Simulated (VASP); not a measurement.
OSZICAR of a VASP run on Zr:

**OSZICAR**
```
       N       E                     dE             d eps       ncg     rms          rms(c)
DAV:   1    -0.178191084273E+03   -0.17819E+03   -0.38975E-05  2776   0.291E-02    0.936E-03
DAV:   2    -0.178191105648E+03   -0.21375E-04   -0.27286E-04  2865   0.706E-02    0.243E-02
DAV:   3    -0.178191075041E+03    0.30607E-04   -0.13442E-04  2768   0.537E-02    0.240E-03
DAV:   4    -0.178191076180E+03   -0.11390E-05   -0.83047E-06  2398   0.871E-03    0.882E-04
DAV:   5    -0.178191077201E+03   -0.10209E-05   -0.80418E-07  1773   0.561E-03    0.593E-04
DAV:   6    -0.178191070598E+03    0.66026E-05   -0.14601E-06  1572   0.803E-03    0.316E-04
DAV:   7    -0.178191072174E+03   -0.15755E-05   -0.57654E-07  1492   0.416E-03    0.192E-04
DAV:   8    -0.178191074158E+03   -0.19842E-05   -0.57833E-07  1441   0.550E-03    0.122E-04
DAV:   9    -0.178191078667E+03   -0.45090E-05   -0.32474E-07  1308   0.458E-03    0.133E-04
DAV:  10    -0.178191074725E+03    0.39421E-05   -0.36196E-07  1348   0.441E-03    0.896E-05
DAV:  11    -0.178191076105E+03   -0.13799E-05   -0.20966E-07  1230   0.346E-03    0.650E-05
DAV:  12    -0.178191076565E+03   -0.46044E-06   -0.27710E-07  1289   0.362E-03
   1 F= -.17819108E+03 E0= -.17818827E+03  d E =-.841244E-02
```

Q: Which electronic solver shows in the log?

A: It is blocked Davidson (ALGO = Normal, or the opening steps of other solvers). The INCAR had ALGO = Normal.

Q: Can the final energy be trusted as converged?

A: Self-consistency was reached. It stopped with EDIFF = 1E-6, NELM = 100 (r2SCAN meta-GGA, plane waves, VASP's PBE PAW potentials (set 64)). This is a single-point run with the ions held fixed, so the energy is converged for this geometry only; forces of up to 0.10 eV/Å remain on the atoms.

The cell is a thin slab with vacuum, built from Zr (hcp): (100) face.
